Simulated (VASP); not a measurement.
All values below come from revPBE GGA, VASP's PBE PAW potentials (set 64) (plane waves; VASP).

Input for VASP

**KPOINTS**
```
Automatic mesh
0
Gamma
  3 3 3
0.5 0.5 0.5
```

INCAR:
```
SYSTEM = RuS2
PREC = Accurate
ENCUT = 300
EDIFF = 1E-6
NELM = 100
ALGO = Normal
LREAL = .FALSE.
LASPH = .TRUE.
ISMEAR = 0
SIGMA = 0.05
GGA = RE
LMAXMIX = 4
LWAVE = .FALSE.
LCHARG = .FALSE.
ISIF = 2
```

POSCAR:
```
RuS2
11.4459040
  0.5000000000   0.0000000000   0.0000000000
  0.0000000000   0.5000000000   0.0000000000
  0.0000000000   0.0000000000   0.5000000000
Ru S
4 8
Direct
  0.0000000000   0.5000000000   0.5000000000
  0.5000000000   0.5000000000   0.0000000000
  0.5000000000   0.0000000000   0.5000000000
  0.0000000000   0.0000000000   0.0000000000
  0.3882000000   0.1118000000   0.8882000000
  0.6118000000   0.8882000000   0.1118000000
  0.1118000000   0.8882000000   0.3882000000
  0.8882000000   0.1118000000   0.6118000000
  0.8882000000   0.3882000000   0.1118000000
  0.1118000000   0.6118000000   0.8882000000
  0.6118000000   0.6118000000   0.6118000000
  0.3882000000   0.3882000000   0.3882000000
```

POTCAR, in this order: Ru_pv S (PBE.64 set). Program: vasp_std.

What VASP printed:

### OSZICAR
```
       N       E                     dE             d eps       ncg     rms          rms(c)
DAV:   1     0.704875697510E+03    0.70488E+03   -0.42606E+04   608   0.107E+03
DAV:   2    -0.199483755302E+02   -0.72482E+03   -0.69713E+03   574   0.334E+02
DAV:   3    -0.715207899474E+02   -0.51572E+02   -0.50674E+02   602   0.809E+01
DAV:   4    -0.731934125388E+02   -0.16726E+01   -0.16603E+01   648   0.138E+01
DAV:   5    -0.732255139202E+02   -0.32101E-01   -0.32074E-01   606   0.191E+00    0.351E+01
DAV:   6    -0.723247721347E+02    0.90074E+00   -0.14287E+01   588   0.184E+01    0.160E+01
DAV:   7    -0.718583772293E+02    0.46639E+00   -0.71324E+00   560   0.139E+01    0.129E+01
DAV:   8    -0.715628111403E+02    0.29557E+00   -0.12741E+00   540   0.612E+00    0.948E-01
DAV:   9    -0.715584471057E+02    0.43640E-02   -0.11082E-01   632   0.118E+00    0.430E-01
DAV:  10    -0.715590560760E+02   -0.60897E-03   -0.85897E-03   572   0.439E-01    0.217E-01
DAV:  11    -0.715593675187E+02   -0.31144E-03   -0.15208E-03   624   0.174E-01    0.773E-02
DAV:  12    -0.715594331577E+02   -0.65639E-04   -0.24980E-04   556   0.724E-02    0.565E-02
DAV:  13    -0.715594360832E+02   -0.29255E-05   -0.27010E-05   592   0.279E-02    0.237E-02
DAV:  14    -0.715594353880E+02    0.69518E-06   -0.36194E-06   452   0.843E-03
   1 F= -.71559435E+02 E0= -.71559435E+02  d E =-.211475E-15
```

**OUTCAR**
```
------------------------ aborting loop because EDIFF is reached ----------------------------------------
  FORCE on cell =-STRESS in cart. coord.  units (eV):
  Direction    XX          YY          ZZ          XY          YZ          ZX
  --------------------------------------------------------------------------------------
  Total       -5.7372065     -5.7372065     -5.7372065     -0.0000000     -0.0000000      0.0000000
  in kB      -49.0400330    -49.0400330    -49.0400330     -0.0000000     -0.0000000      0.0000000
  external PRESSURE =     -49.0400330 kB  Pullay stress =       0.0000000 kB
  volume of cell :      187.44
      direct lattice vectors                 reciprocal lattice vectors
     5.722952000  0.000000000  0.000000000     0.174734997  0.000000000  0.000000000
     0.000000000  5.722952000  0.000000000     0.000000000  0.174734997  0.000000000
     0.000000000  0.000000000  5.722952000     0.000000000  0.000000000  0.174734997
 POSITION                                       TOTAL-FORCE (eV/Angst)
 -----------------------------------------------------------------------------------
      0.00000      2.86148      2.86148        -0.000000      0.000000     -0.000000
      2.86148      2.86148      0.00000        -0.000000      0.000000     -0.000000
      2.86148      0.00000      2.86148        -0.000000      0.000000     -0.000000
      0.00000      0.00000      0.00000        -0.000000      0.000000     -0.000000
      2.22165      0.63983      5.08313        -0.089180      0.089180     -0.089180
      3.50130      5.08313      0.63983         0.089180     -0.089180      0.089180
      0.63983      5.08313      2.22165         0.089180     -0.089180     -0.089180
      5.08313      0.63983      3.50130        -0.089180      0.089180      0.089180
      5.08313      2.22165      0.63983        -0.089180     -0.089180      0.089180
      0.63983      3.50130      5.08313         0.089180      0.089180     -0.089180
      3.50130      3.50130      3.50130         0.089180      0.089180      0.089180
      2.22165      2.22165      2.22165        -0.089180     -0.089180     -0.089180
 -----------------------------------------------------------------------------------
    total drift:                               -0.000000     -0.000000     -0.000000
  FREE ENERGIE OF THE ION-ELECTRON SYSTEM (eV)
  ---------------------------------------------------
  free  energy   TOTEN  =       -71.5594353880 eV

  energy  without entropy=      -71.5594353880  energy(sigma->0) =      -71.55943539
```
(Selected blocks of OUTCAR.)

**OUTCAR**
```
 val. band max:        8.1660072891   @ k =   0.5000   0.1667   0.1667

 cond. band min:       9.6600036724   @ k =   0.1667   0.1667   0.1667


 Fermi energy:         8.4506429834

 k-point     1 :       0.1667    0.1667    0.1667
  band No.  band energies     occupation
      1     -33.6778      2.00000
      2     -33.6762      2.00000
      3     -33.6762      2.00000
      4     -33.6712      2.00000
      5     -33.6712      2.00000
      6     -33.6704      2.00000
      7     -33.6683      2.00000
      8     -33.6683      2.00000
      9     -33.4616      2.00000
     10     -33.4599      2.00000
     11     -33.4598      2.00000
     12     -33.4598      2.00000
     13      -7.3170      2.00000
     14      -6.2379      2.00000
     15      -6.2284      2.00000
     16      -6.2284      2.00000
     17      -3.6599      2.00000
     18      -3.6599      2.00000
     19      -3.5479      2.00000
     20      -3.0635      2.00000
     21       1.9024      2.00000
     22       1.9400      2.00000
     23       1.9400      2.00000
     24       2.7251      2.00000
     25       2.8862      2.00000
     26       2.8862      2.00000
     27       3.1638      2.00000
     28       3.4530      2.00000
     29       3.4530      2.00000
     30       3.7380      2.00000
     31       3.7380      2.00000
     32       4.0727      2.00000
     33       4.4496      2.00000
     34       4.4496      2.00000
     35       5.0256      2.00000
     36       5.0256      2.00000
     37       5.0872      2.00000
     38       5.3103      2.00000
     39       5.9694      2.00000
     40       5.9694      2.00000
     41       7.1023      2.00000
     42       7.2436      2.00000
     43       7.2436      2.00000
     44       7.4037      2.00000
     45       7.4037      2.00000
     46       7.4673      2.00000
     47       7.7109      2.00000
     48       7.7109      2.00000
     49       7.8348      2.00000
     50       7.8348      2.00000
     51       7.8965      2.00000
...
```

At this cut-off the stress carries a Pulay error, which pulls relaxed volumes low.

The structure comes from a computed database's RuS2 entry; how it stands against other phases isn't given here. The cell was scaled from that entry's and not relaxed at this level. The shifted mesh leaves out Γ, where pyrite-type RuS2 has its conduction band minimum, so the band edges printed above are those of the mesh points only and make the gap too wide. The run is one of a series of settings (GGA = RE against the base run), some of them coarse on purpose.
